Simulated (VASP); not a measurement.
# Si (P6_3/mmc) in VASP: a series of runs

The runs below take Si through single point, with revPBE.

Everything below comes from runs of VASP 6.6.1. Logs are shortened: lines on timing, memory, paths and dates and some standing lists are left out, and cuts for length are marked.

## (1) The structure

It takes space group P6_3/mmc (No. 194, hexagonal). The conventional cell has a = 2.728 Å, b = 2.728 Å, c = 9.048 Å, α = 90.00°, β = 90.00°, γ = 120.00°. Around Si (site symmetry -3m) lie 12 Si at 2.73 to 2.76 Å. Si (site symmetry -6m2) is surrounded by 12 Si at 2.73 to 2.76 Å.

The cell was built by a generator and needn't be a form met in nature.

## (2) Single point, revPBE

INCAR reads:

```
ALGO     = Normal         # electronic algorithm
EDIFF    = 1E-6           # SCF threshold, eV
ENCUT    = 520            # plane-wave cutoff, eV
GGA      = RE             # functional
ISIF     = 2              # what is computed and relaxed
ISMEAR   = -1             # smearing method
LASPH    = T              # aspherical terms in the spheres
LCHARG   = F              # write CHGCAR
LREAL    = F              # projectors in reciprocal space
LWAVE    = F              # write WAVECAR
NBANDS   = 16             # bands
NELM     = 80             # most SCF steps
PREC     = Accurate       # precision mode
SIGMA    = 0.1            # smearing width, eV
```

KPOINTS reads:

```
k-points
0
Gamma
  13 13 4
```

POSCAR reads:

```
Si
1.0
    2.7275240995      0.0000000000      0.0000000000
   -1.3637620498      2.3621051596      0.0000000000
    0.0000000000      0.0000000000      9.0476614328
Si
4
Direct
    0.0000000000      0.0000000000      1.0000000000
    0.0000000000      0.0000000000      0.5000000000
    0.3333333333      0.6666666667      0.2500000000
    0.6666666667      0.3333333333      0.7500000000
```

Potentials or basis: VASP PAW PBE potentials, release 64 (Si).

Run with:

```
$ cat potpaw_PBE.64/Si/POTCAR > POTCAR
$ mpirun -np 1 vasp_std > vasp.out
```

OUTCAR:

```text
EDIFF = 1E-6
   ENCUT = 520
   GGA = RE
   ISIF = 2
   ISMEAR = -1
   LASPH = T
   LREAL = F
   NELM = 80
   PREC = Accurate

 ion  position               nearest neighbor table
   1  0.000  0.000  0.000-   3 2.76   4 2.76   4 2.76   3 2.76   4 2.76   3 2.76
   2  0.000  0.000  0.500-   3 2.76   4 2.76   4 2.76   3 2.76   4 2.76   3 2.76
   3  0.333  0.667  0.250-   1 2.76   2 2.76   1 2.76   2 2.76   1 2.76   2 2.76
   4  0.667  0.333  0.750-   1 2.76   2 2.76   1 2.76   2 2.76   1 2.76   2 2.76

  LATTYP: Found a hexagonal cell.
 ALAT       =     2.7275240995
 C/A-ratio  =     3.3171701157

  Lattice vectors:

 A1 = (   2.7275240995,   0.0000000000,   0.0000000000)
 A2 = (  -1.3637620498,   2.3621051596,   0.0000000000)
 A3 = (   0.0000000000,   0.0000000000,   9.0476614328)

Analysis of symmetry for initial positions (statically):
=====================================================================
 Subroutine PRICEL returns:
 Original cell was already a primitive cell.

 Routine SETGRP: Setting up the symmetry group for a
 hexagonal supercell.

 Subroutine GETGRP returns: Found 24 space group operations
 (whereof 12 operations were pure point group operations)
 out of a pool of 24 trial point group operations.

The static configuration has the point symmetry D_3d.
 The point group associated with its full space group is D_6h.

Analysis of symmetry for dynamics (positions and initial velocities):
=====================================================================
 Subroutine PRICEL returns:
 Original cell was already a primitive cell.

 Routine SETGRP: Setting up the symmetry group for a
 hexagonal supercell.

 Subroutine GETGRP returns: Found 24 space group operations
 (whereof 12 operations were pure point group operations)
 out of a pool of 24 trial point group operations.

The dynamic configuration has the point symmetry D_3d.
 The point group associated with its full space group is D_6h.

 Subroutine INISYM returns: Found 24 space group operations
 (whereof 12 operations are pure point group operations),
 and found     1 'primitive' translations

----------------------------------------------------------------------------------------

                                     Primitive cell

  volume of cell :      58.2914

[... 91 lines left out ...]
   NELM   =     80;   NELMIN=  2; NELMDL= -5     # of ELM steps
   EDIFF  = 0.1E-05   stopping-criterion for ELM
   LREAL  =      F    real-space projection
   EDIFFG = 0.1E-04   stopping-criterion for IOM
   NSW    =      0    number of steps for IOM
   IBRION =     -1    ionic relax: 0-MD 1-quasi-New 2-CG
   NFREE  =      0    steps in history (QN), initial steepest desc. (CG)
   ISIF   =      2    stress and relaxation
   ISYM   =      2    0-nonsym 1-usesym 2-fastsym
   POTIM  = 0.5000    time-step for ionic-motion
   TEBEG  =    0.0;   TEEND  =   0.0 temperature during run
   PSTRESS=    0.0 pullay stress
   NELECT =      16.0000    total number of electrons
   NUPDOWN=      -1.0000    fix difference up-down
   EMIN   =  10.00;   EMAX   =-10.00  energy-range for DOS
   EFERMI =   0.00;   METHOD = LEGACY
   ISMEAR =    -1;   SIGMA  =   0.10  broadening in eV -4-tet -1-fermi 0-gaus
   EFERMI_NEDOS =   21; number of points for ismear=-14 and -15
   IALGO  =     38    algorithm
   IMIX   =      4    mixing-type and parameters
     AMIX     =   0.40;   BMIX     =  1.00
     AMIX_MAG =   1.60;   BMIX_MAG =  1.00
  volume/ion in A,a.u.               =      14.57        98.34
  Fermi-wavevector in a.u.,A,eV,Ry     =   1.063931  2.010538 15.401102  1.131949
  Thomas-Fermi vector in A             =   2.199432
   LORBIT       =      0    0 simple, 1 ext, 2 COOP (PROOUT), +10 PAW based schemes
   GGA     = RE    functional components
   LHFCALC =     F    Hartree Fock is set to
   AEXX    =    0.0000 exact exchange contribution
   IVDW    =     0    specifies the selected vdW correction
   LEPSILON=     F    determine dielectric tensor
   LRPA    =     F    only Hartree local field effects (RPA)
 non-spin polarized calculation
  energy-cutoff  :      520.00
  volume of cell :       58.29
 maximum number of plane-waves:      1586
   NGX = 11   NGY = 11   NGZ = 33

 number of electron      16.0000000 magnetization

 Free energy of the ion-electron system (eV)
  ---------------------------------------------------
  ext. energy  EPLUGINS =         0.00000000
  ---------------------------------------------------
  free energy    TOTEN  =       -18.70158480 eV

  energy without entropy =      -18.65259376  energy(sigma->0) =      -18.67708928

 E-fermi :  10.0890     XC(G=0): -11.1588

 val. band max:       10.0599204534   @ k =   0.3077   0.3077   0.0000
 cond. band min:      10.2305793023   @ k =   0.3077   0.3077   0.2500
 fundamental gap:      0.1706588489
 Fermi energy:        10.0889945927

 k-point     1 :       0.0000    0.0000    0.0000
  band No.  band energies     occupation
      1      -4.2561      2.00000
      2      -2.4922      2.00000
      3      -2.4870      2.00000
      4       2.3371      2.00000
      5       3.1526      2.00000
      6      11.1342      0.00006
[... 433 lines left out ...]
      3      -0.8956      2.00000
      4       1.6822      2.00000
      5       5.1931      2.00000
      6       9.3370      1.99892
[... 8 lines left out ...]
     15      18.5534      0.00000
     16      19.4029      0.00000

 [... further k-points ...]

------------------------ aborting loop because EDIFF is reached ----------------------------------------

  FORCE on cell =-STRESS in cart. coord.  units (eV):
  Direction    XX          YY          ZZ          XY          YZ          ZX
  --------------------------------------------------------------------------------------
  -------------------------------------------------------------------------------------
  Total       -0.1341269     -0.1341269     -0.1127873      0.0000000      0.0000000      0.0000000
  in kB       -3.6865698     -3.6865698     -3.1000349      0.0000000      0.0000000      0.0000000
  external PRESSURE =      -3.4910581 kB  Pullay stress =       0.0000000 kB

 VOLUME and BASIS-vectors are now :
 -----------------------------------------------------------------------------
  energy-cutoff  :      520.00
  volume of cell :       58.29
      direct lattice vectors                 reciprocal lattice vectors
     2.727524100  0.000000000  0.000000000     0.366632874  0.211675589  0.000000000
    -1.363762050  2.362105160  0.000000000     0.000000000  0.423351177  0.000000000
     0.000000000  0.000000000  9.047661433     0.000000000  0.000000000  0.110525798

 POSITION                                       TOTAL-FORCE (eV/Angst)
 -----------------------------------------------------------------------------------
      0.00000      0.00000      0.00000        -0.000000      0.000000      0.000000
      0.00000      0.00000      4.52383        -0.000000      0.000000      0.000000
     -0.00000      1.57474      2.26192        -0.000000      0.000000     -0.000000
      1.36376      0.78737      6.78575         0.000000     -0.000000      0.000000
 -----------------------------------------------------------------------------------
    total drift:                               -0.000000      0.000000     -0.000000

  FREE ENERGIE OF THE ION-ELECTRON SYSTEM (eV)
  ---------------------------------------------------
  free  energy   TOTEN  =       -18.7015847990 eV

  energy  without entropy=      -18.6525937600  energy(sigma->0) =      -18.67708928
```

stdout:

```text
POSCAR found type information on POSCAR Si
 POSCAR found :  1 types and       4 ions
 scaLAPACK will be used
 -----------------------------------------------------------------------------
|                                                                             |
|                                                                             |
|     You enforced a specific xc type in the INCAR file but a different       |
|     I HOPE YOU KNOW WHAT YOU ARE DOING!                                     |
|                                                                             |
 -----------------------------------------------------------------------------

 LDA part: xc-table for (Slater+PW92), standard interpolation
 POSCAR, INCAR and KPOINTS ok, starting setup
 FFT: planning ... GRIDC
 FFT: planning ... GRID_SOFT
 FFT: planning ... GRID
 WAVECAR not read
 entering main loop
```

Wall time 43 s (1 thread of Intel Xeon Platinum 8259CL at 2.50GHz (Skylake/Cascade Lake), shared host); peak memory 0.18 GiB.

What came out:

* Free energy: -18.7016 eV
* Pressure: -0.3 GPa
* Band gap on the k mesh: none (metal or under the smearing width)

Caveat: the PAW data sets were made with another functional, which shifts forces and pressure a little.

## (3) Single point, revPBE

This run uses another cell than the first one, of 12.82 Å³/atom, 0.880 times its volume.

INCAR reads:

```
PREC     = Accurate       # precision mode
ENCUT    = 520            # plane-wave cutoff, eV
EDIFF    = 1E-7           # SCF threshold, eV
ISMEAR   = -1             # smearing method
SIGMA    = 0.1            # smearing width, eV
LREAL    = F              # projectors in reciprocal space
LASPH    = T              # aspherical terms in the spheres
NELM     = 60             # most SCF steps
ALGO     = Normal         # electronic algorithm
ISIF     = 2              # what is computed and relaxed
LWAVE    = F              # write WAVECAR
LCHARG   = T              # write CHGCAR
GGA      = RE             # functional
LELF     = T              # ELF
LVHAR    = T            
NBANDS   = 16             # bands
```

KPOINTS reads:

```
Automatic mesh
0
Gamma
  15 15 4
```

POSCAR reads:

```
Si
1.0
    2.6137426262      0.0000000000      0.0000000000
   -1.3068713131      2.2635675133      0.0000000000
    0.0000000000      0.0000000000      8.6702289298
Si
4
Direct
    0.0000000000      0.0000000000      1.0000000000
    0.0000000000      0.0000000000      0.5000000000
    0.3333333333      0.6666666667      0.2500000000
    0.6666666667      0.3333333333      0.7500000000
```

Potentials or basis: VASP PAW PBE potentials, release 64 (Si).

Run with:

```
$ cat potpaw_PBE.64/Si/POTCAR > POTCAR
$ mpirun -np 1 vasp_std > vasp.out
```

It took 51 s on 1 thread of Intel Xeon Platinum 8259CL at 2.50GHz (Skylake/Cascade Lake), shared host; peak memory 0.18 GiB.

The run converged. Its results:

- Free energy: -18.4396 eV
- Pressure: 13.4 GPa
- Band gap on the k mesh: none (metal or under the smearing width)

Stress tensor (GPa, compression positive):
```
12.37  0.00  0.00
 0.00 12.37  0.00
 0.00  0.00 15.47
```

Levels at points of the mesh, in eV from the Fermi level:
| k point | band 6 | band 7 | band 8 | band 9 | band 10 | band 11 |
| --- | --- | --- | --- | --- | --- | --- |
| (0.00, 0.00, 0.00) | 1.06 | 1.06 | 9.58 | 9.58 | 10.03 | 10.03 |
| (0.00, 0.00, 0.50) | -3.87 | 6.61 | 6.61 | 9.88 | 9.88 | 9.88 |

Caveat: the PAW data sets were made with another functional, which shifts forces and pressure a little.

## (4) Single point, revPBE

This run uses another cell than the first one, of 13.41 Å³/atom, 0.920 times its volume.

INCAR reads:

```
  PREC = Accurate
  ENCUT = 520
  EDIFF = 1E-6
  ISMEAR = -1
  SIGMA = 0.1
  LREAL = False
  LASPH = True
  NELM = 100
  ALGO = Normal
  ISIF = 2
  LWAVE = False
  LCHARG = False
  GGA = RE
  NBANDS = 16
```

KPOINTS is that of step 3.

POSCAR reads:

```
Si
1.0
    2.6527594624      0.0000000000      0.0000000000
   -1.3263797312      2.2973570846      0.0000000000
    0.0000000000      0.0000000000      8.7996544129
Si
4
Direct
    0.0000000000      0.0000000000      1.0000000000
    0.0000000000      0.0000000000      0.5000000000
    0.3333333333      0.6666666667      0.2500000000
    0.6666666667      0.3333333333      0.7500000000
```

Run with:

```
$ cat potpaw_PBE.64/Si/POTCAR > POTCAR
$ mpirun -np 1 vasp_std > vasp.out
```

Wall time 51 s (1 thread of Intel Xeon Platinum 8259CL at 2.50GHz (Skylake/Cascade Lake), shared host); peak memory 0.19 GiB.

Results (log left out):

```
Free energy            : -18.5922 eV
Pressure               : 7.7 GPa
Band gap on the k mesh : none (metal or under the smearing width)
```

Stress tensor (GPa, compression positive):
```
6.79 0.00 0.00
0.00 6.79 0.00
0.00 0.00 9.67
```

Levels at points of the mesh, in eV from the Fermi level:
| k point | band 5 | band 6 | band 7 | band 8 | band 9 | band 10 | band 11 | band 12 |
| --- | --- | --- | --- | --- | --- | --- | --- | --- |
| (0.00, 0.00, 0.00) | -7.54 | 1.04 | 1.04 | 9.20 | 9.20 | 9.69 | 9.69 | 10.62 |
| (0.00, 0.00, 0.50) | -3.75 | -3.75 | 6.44 | 6.44 | 9.49 | 9.49 | 9.49 | 9.49 |

Caveat: the PAW data sets were made with another functional, which shifts forces and pressure a little.

## (5) Single point, revPBE

This run uses another cell than the first one, of 13.99 Å³/atom, 0.960 times its volume.

INCAR reads:

```
SYSTEM = Si
ALGO = Normal ; EDIFF = 1E-6
ENCUT = 520 ; GGA = RE
ISIF = 2 ; ISMEAR = -1
LASPH = .True. ; LCHARG = .False.
LREAL = .False. ; LWAVE = .False.
NBANDS = 16 ; NELM = 100
PREC = Accurate ; SIGMA = 0.1
```

KPOINTS reads:

```
k-points
0
Gamma
  15 15 4
  0 0 0
```

POSCAR reads:

```
Si
1.0
    2.6906611469      0.0000000000      0.0000000000
   -1.3453305735      2.3301809062      0.0000000000
    0.0000000000      0.0000000000      8.9253807480
Si
4
Direct
    0.0000000000      0.0000000000      1.0000000000
    0.0000000000      0.0000000000      0.5000000000
    0.3333333333      0.6666666667      0.2500000000
    0.6666666667      0.3333333333      0.7500000000
```

Run with:

```
$ cat potpaw_PBE.64/Si/POTCAR > POTCAR
$ mpirun -np 1 vasp_std > vasp.out
```

It took 50 s on 1 thread of Intel Xeon Platinum 8259CL at 2.50GHz (Skylake/Cascade Lake), shared host; peak memory 0.19 GiB.

The run converged. Its results:

```yaml
Free_energy: -18.6712 eV
Pressure: 3.2 GPa
Band_gap_on_the_k_mesh: none (metal or under the smearing width)
```

Stress tensor (GPa, compression positive):
```
2.39 0.00 0.00
0.00 2.39 0.00
0.00 0.00 4.94
```

Levels at points of the mesh, in eV from the Fermi level:
```csv
k point,band 4,band 5,band 6,band 7,band 8,band 9,band 10,band 11,band 12,band 13
"(0.00, 0.00, 0.00)",-7.91,-7.24,1.03,1.03,8.85,8.85,9.37,9.37,10.17,10.17
"(0.00, 0.00, 0.50)",-10.71,-3.64,-3.64,6.28,6.28,9.12,9.12,9.12,9.12,10.19
```

Caveat: the PAW data sets were made with another functional, which shifts forces and pressure a little.

## (6) The runs side by side

| cell | k mesh | gap on the mesh (eV) | pressure (GPa) |
| --- | --- | --- | --- |
| P6_3/mmc, 14.57 Å³/atom | 13 × 13 × 4 | none | -0.3 |
| P6_3/mmc, 12.82 Å³/atom | 15 × 15 × 4 | none | 13.4 |
| P6_3/mmc, 13.41 Å³/atom | 15 × 15 × 4 | none | 7.7 |
| P6_3/mmc, 13.99 Å³/atom | 15 × 15 × 4 | none | 3.2 |

Alike in all rows: task single point; level revPBE; potentials or basis VASP PAW PBE potentials, release 64 (Si); no spin polarisation; cutoff (eV) 520; smearing fermi-dirac 0.1 eV.

Every run on the cell as given and a fine mesh finds a metal.

Caveats: the PAW data sets were made with another functional, which shifts forces and pressure a little.

Absolute energies hang on the potentials; compare differences alone.
